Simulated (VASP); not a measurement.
All values below come from PBEsol GGA, VASP's PBE PAW potentials (set 64) (plane waves; VASP).

Input for VASP

### INCAR
```
SYSTEM = Dy(AlSi)2
PREC = Accurate
ENCUT = 300
EDIFF = 1E-6
NELM = 100
ALGO = Normal
LREAL = .FALSE.
LASPH = .TRUE.
ISMEAR = -1
SIGMA = 0.1
GGA = PS
LMAXMIX = 6
LWAVE = .FALSE.
LCHARG = .FALSE.
ISIF = 2
ISPIN = 2
LORBIT = 11
```

POSCAR:
```
Dy(AlSi)2
1.0
  4.1651510000   0.0000000000   0.0000000000
 -2.0825750000   3.6071260000   0.0000000000
  0.0000000000   0.0000000000   6.5882740000
Dy Al Si
1 2 2
Cart
  0.0000000000   0.0000000000   0.0000000000
  2.0825777492   1.2023741310   2.3533314728
 -0.0000017492   2.4047518690   4.2349425272
  2.0825777492   1.2023741310   4.8711062646
 -0.0000017492   2.4047518690   1.7171677354
```

**KPOINTS**
```
Automatic mesh
0
Gamma
8 8 4
0 0 0
```

POTCAR, in this order: Dy Al Si (PBE.64 set). Program: vasp_std. The INCAR's line for the spin-polarised start is left out here.

What VASP printed:

**OSZICAR**
```
       N       E                     dE             d eps       ncg     rms          rms(c)
DAV:   1     0.147744083635E+03    0.14774E+03   -0.92739E+03  3880   0.196E+03
DAV:   2    -0.593466442553E+01   -0.15368E+03   -0.13847E+03  4296   0.263E+02
DAV:   3    -0.282681743310E+02   -0.22334E+02   -0.21660E+02  4328   0.848E+01
DAV:   4    -0.304105264326E+02   -0.21424E+01   -0.21272E+01  6056   0.255E+01
DAV:   5    -0.304974004382E+02   -0.86874E-01   -0.86704E-01  5432   0.528E+00    0.308E+01
DAV:   6    -0.838400145587E+02   -0.53343E+02   -0.26016E+02  3704   0.263E+02    0.332E+02
DAV:   7    -0.726573255783E+02    0.11183E+02   -0.87606E+00  4544   0.205E+01    0.307E+02
DAV:   8    -0.659375966095E+02    0.67197E+01   -0.13262E+00  6024   0.970E+00    0.232E+02
DAV:   9    -0.300723782884E+02    0.35865E+02   -0.21805E+01  4056   0.759E+01    0.114E+02
DAV:  10    -0.303618666342E+02   -0.28949E+00   -0.41604E+00  5264   0.101E+01    0.261E+01
DAV:  11    -0.303381694154E+02    0.23697E-01   -0.49093E+00  4456   0.390E+01    0.212E+01
DAV:  12    -0.298387794107E+02    0.49939E+00   -0.44266E+00  4192   0.324E+01    0.229E+01
DAV:  13    -0.299562066399E+02   -0.11743E+00   -0.11885E+00  4792   0.194E+01    0.269E+01
DAV:  14    -0.301435599871E+02   -0.18735E+00   -0.23943E-01  5728   0.707E+00    0.341E+01
DAV:  15    -0.302043106907E+02   -0.60751E-01   -0.70707E-02  5280   0.190E+00    0.371E+01
DAV:  16    -0.302073034091E+02   -0.29927E-02   -0.78170E-03  5632   0.104E+00    0.380E+01
DAV:  17    -0.302229334289E+02   -0.15630E-01   -0.14900E-03  6016   0.632E-01    0.391E+01
DAV:  18    -0.302273454895E+02   -0.44121E-02   -0.55666E-04  5664   0.129E-01    0.394E+01
DAV:  19    -0.302380626993E+02   -0.10717E-01   -0.81029E-04  5472   0.504E-01    0.406E+01
DAV:  20    -0.302557379403E+02   -0.17675E-01   -0.17443E-03  5416   0.524E-01    0.424E+01
DAV:  21    -0.302973748377E+02   -0.41637E-01   -0.15950E-02  4912   0.119E+00    0.506E+01
DAV:  22    -0.302703607457E+02    0.27014E-01   -0.52047E-03  5472   0.108E+00    0.544E+01
DAV:  23    -0.300471816164E+02    0.22318E+00   -0.10190E-01  4600   0.506E+00    0.479E+01
DAV:  24    -0.299350426177E+02    0.11214E+00   -0.12663E-01  5912   0.482E+00    0.347E+01
DAV:  25    -0.299206283731E+02    0.14414E-01   -0.43800E-02  6064   0.204E+00    0.280E+01
DAV:  26    -0.299261395935E+02   -0.55112E-02   -0.55733E-03  5568   0.941E-01    0.280E+01
DAV:  27    -0.298996092946E+02    0.26530E-01   -0.20137E-02  5424   0.285E+00    0.220E+01
DAV:  28    -0.298898586021E+02    0.97507E-02   -0.14640E-02  6072   0.158E+00    0.167E+01
DAV:  29    -0.298841595109E+02    0.56991E-02   -0.14419E-02  5888   0.158E+00    0.898E+00
DAV:  30    -0.298825534753E+02    0.16060E-02   -0.73018E-03  5824   0.108E+00    0.392E+00
DAV:  31    -0.298827581482E+02   -0.20467E-03   -0.28862E-03  6400   0.673E-01    0.316E+00
DAV:  32    -0.298832454860E+02   -0.48734E-03   -0.12987E-03  5912   0.511E-01    0.150E+00
DAV:  33    -0.298827267561E+02    0.51873E-03   -0.75707E-04  5088   0.474E-01    0.117E+00
DAV:  34    -0.298826125599E+02    0.11420E-03   -0.67218E-04  5488   0.493E-01    0.145E+00
DAV:  35    -0.298826666521E+02   -0.54092E-04   -0.11169E-04  5104   0.302E-01    0.146E+00
DAV:  36    -0.298826968578E+02   -0.30206E-04   -0.44543E-05  5968   0.111E-01    0.997E-01
DAV:  37    -0.298827095040E+02   -0.12646E-04   -0.15076E-05  5328   0.863E-02    0.894E-01
DAV:  38    -0.298826855546E+02    0.23949E-04   -0.27873E-05  4920   0.107E-01    0.542E-01
DAV:  39    -0.298826794711E+02    0.60835E-05   -0.19346E-05  5344   0.536E-02    0.294E-01
DAV:  40    -0.298826799212E+02   -0.45004E-06   -0.38838E-06  3936   0.190E-02
   1 F= -.29882680E+02 E0= -.29791742E+02  d E =-.181876E+00  mag=     4.5795
```

### OUTCAR
```
------------------------ aborting loop because EDIFF is reached ----------------------------------------
  FORCE on cell =-STRESS in cart. coord.  units (eV):
  Direction    XX          YY          ZZ          XY          YZ          ZX
  --------------------------------------------------------------------------------------
  Total       -0.2762515     -0.2762514      0.3112935     -0.0000000     -0.0000000      0.0000000
  in kB       -4.4714819     -4.4714805      5.0386816     -0.0000006     -0.0000000      0.0000000
  external PRESSURE =      -1.3014270 kB  Pullay stress =       0.0000000 kB
  volume of cell :       98.98
      direct lattice vectors                 reciprocal lattice vectors
     4.165151000  0.000000000  0.000000000     0.240087334  0.138614476  0.000000000
    -2.082575000  3.607126000  0.000000000     0.000000000  0.277229018  0.000000000
     0.000000000  0.000000000  6.588274000     0.000000000  0.000000000  0.151784823
 POSITION                                       TOTAL-FORCE (eV/Angst)
 -----------------------------------------------------------------------------------
      0.00000      0.00000      0.00000         0.000000      0.000000     -0.000000
      2.08258      1.20237      2.35333        -0.000000      0.000000     -0.065349
     -0.00000      2.40475      4.23494         0.000000     -0.000000      0.065349
      2.08258      1.20237      4.87111        -0.000000     -0.000000      0.344766
     -0.00000      2.40475      1.71717        -0.000000      0.000000     -0.344766
 -----------------------------------------------------------------------------------
    total drift:                               -0.000000     -0.000000     -0.000000
  FREE ENERGIE OF THE ION-ELECTRON SYSTEM (eV)
  ---------------------------------------------------
  free  energy   TOTEN  =       -29.8826799212 eV

  energy  without entropy=      -29.7008038531  energy(sigma->0) =      -29.79174189

 total charge

# of ion       s       p       d       f       tot
--------------------------------------------------
    1        2.082   5.820   0.551   9.295  17.747
    2        0.406   0.380   0.000   0.000   0.785
    3        0.406   0.380   0.000   0.000   0.785
    4        0.767   0.978   0.000   0.000   1.745
    5        0.767   0.978   0.000   0.000   1.745
--------------------------------------------------
tot          4.428   8.535   0.551   9.295  22.809

 magnetization (x)

# of ion       s       p       d       f       tot
--------------------------------------------------
    1        0.004  -0.049   0.041   4.561   4.557
    2       -0.002  -0.002   0.000   0.000  -0.005
    3       -0.002  -0.002   0.000   0.000  -0.005
    4       -0.003  -0.006   0.000   0.000  -0.010
    5       -0.003  -0.006   0.000   0.000  -0.010
--------------------------------------------------
tot         -0.007  -0.066   0.041   4.561   4.528
```
(Selected blocks of OUTCAR.)

OUTCAR:
```
 val. band max:        6.0625118959   @ k =   0.2500   0.0000   0.2500

 cond. band min:       6.0728872933   @ k =   0.0000   0.0000   0.5000


 Fermi energy:         6.0638533857

 spin component 1

 k-point     1 :       0.0000    0.0000    0.0000
  band No.  band energies     occupation
      1     -40.8916      1.00000
      2     -16.8072      1.00000
      3     -16.6977      1.00000
      4     -16.6977      1.00000
      5      -4.9764      1.00000
      6      -2.3229      1.00000
      7       0.4035      1.00000
      8       2.5282      1.00000
      9       2.5282      1.00000
     10       2.5287      1.00000
     11       2.5873      1.00000
     12       3.1434      1.00000
     13       3.1805      1.00000
     14       3.1805      1.00000
     15       3.8260      1.00000
     16       3.8261      1.00000
     17       5.7105      0.97162
     18       6.0387      0.56265
     19       6.0387      0.56257
     20       6.8923      0.00025
     21       6.9919      0.00009
     22       6.9919      0.00009
     23       7.1883      0.00001
     24       7.9155      0.00000

 k-point     2 :       0.1250    0.0000    0.0000
  band No.  band energies     occupation
      1     -40.8909      1.00000
      2     -16.8030      1.00000
      3     -16.7189      1.00000
      4     -16.7025      1.00000
      5      -4.8075      1.00000
      6      -2.2431      1.00000
      7       0.6029      1.00000
      8       2.5159      1.00000
      9       2.5315      1.00000
     10       2.5323      1.00000
     11       2.5749      1.00000
     12       2.7608      1.00000
     13       3.1592      1.00000
     14       3.1659      1.00000
     15       3.2271      1.00000
     16       3.7465      1.00000
     17       4.7747      1.00000
     18       5.3836      0.99889
     19       5.7576      0.95534
     20       6.5036      0.01216
     21       7.3034      0.00000
     22       7.6559      0.00000
...
```

At this cut-off the stress carries a Pulay error, which pulls relaxed volumes low. The run has a spin-polarised start, with ferromagnetic order (one Dy per cell). The Dy 4f electrons are in the valence, with no Hubbard U and no spin–orbit coupling. Plain PBEsol describes such an open, localised 4f shell poorly and leaves partly filled 4f states at the Fermi level, so the moment, bands and stress are this level's result and not a reliable picture of the compound. The printed band edges don't mark a gap: the run is a metal.

The structure comes from a computed database's Al2DySi2 entry; how it stands against other phases isn't given here. The cell was not relaxed at this level: it is the entry's cell with the lattice scaled by 0.98, which makes its volume 5.9 % smaller than the entry's.
